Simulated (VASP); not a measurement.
Given:

```yaml
crystal:
  lattice:
    - [0.00000, 2.84158, 2.84158]
    - [2.84158, 0.00000, 2.84158]
    - [2.84158, 2.84158, 0.00000]
  atoms:
    - { symbol: Li, position: [0.25000, 0.25000, 0.25000] }
    - { symbol: Li, position: [0.75000, 0.75000, 0.75000] }
    - { symbol: S, position: [0.00000, 0.00000, 0.00000] }
```

These are r2SCAN meta-GGA, VASP's PBE PAW potentials (set 64) (plane waves; VASP) values and carry that method's errors. Settings: 600 eV cut-off, 6×6×6 Γ-centred mesh, Gaussian smearing of 0.050 eV, potentials Li_sv S.

Each row applies one change to this cell, which was relaxed at other settings and keeps the small stress of the first row; at a fixed cut-off the stress holds a Pulay part, so it need not integrate to ΔE exactly. Stress is in GPa, positive when the cell is compressed; gaps are those on the k-mesh, and 0.00 means metallic.

```csv
change,ΔE (meV/atom),σxx,σyy,σzz,"largest shear component, with its sign (GPa)",largest force (eV/Å),gap (eV)
none,0.0,0.01,0.01,0.01,0.00,0.000,3.85
atom 1 (Li) moved by -0.150 Å along x,11.4,0.26,0.25,0.25,0.68,0.436,3.73
shear strain γ_xy = +3.0 %,2.0,0.04,0.04,0.03,-1.18,0.007,3.81
atom 2 (Li) moved by -0.100 Å along z,5.0,0.08,0.08,0.14,-0.45,0.305,3.77
isotropic strain of -4.0 %,?,?,?,?,?,?,?
biaxial strain of +0.5 % in the xy plane,0.1,-0.60,-0.60,-0.22,0.00,0.000,3.83
biaxial strain of -1.5 % in the xy plane,?,?,?,?,?,?,?
biaxial strain of -4.0 % in the xz plane,19.3,4.95,1.96,4.95,0.00,0.000,3.68
atom 3 (S) moved by 0.075 Å along y,3.9,0.19,0.07,0.19,0.00,0.298,3.84
```

Complete the blanks.

- biaxial strain of -1.5 % in the xy plane, ΔE (meV/atom): 3.1
- biaxial strain of -1.5 % in the xy plane, σxx: 1.78
- biaxial strain of -1.5 % in the xy plane, σyy: 1.78
- biaxial strain of -1.5 % in the xy plane, σzz: 0.70
- biaxial strain of -1.5 % in the xy plane, largest shear component, with its sign (GPa): 0.00
- biaxial strain of -1.5 % in the xy plane, largest force (eV/Å): 0.000
- biaxial strain of -1.5 % in the xy plane, gap (eV): 3.79
- isotropic strain of -4.0 %, ΔE (meV/atom): 35.2
- isotropic strain of -4.0 %, σxx: 6.08
- isotropic strain of -4.0 %, σyy: 6.08
- isotropic strain of -4.0 %, σzz: 6.08
- isotropic strain of -4.0 %, largest shear component, with its sign (GPa): 0.00
- isotropic strain of -4.0 %, largest force (eV/Å): 0.000
- isotropic strain of -4.0 %, gap (eV): 3.76

Failed runs are left out, and for metals the shear rows, which the mesh's noise covers.

The compound is Li2S in the antifluorite structure.
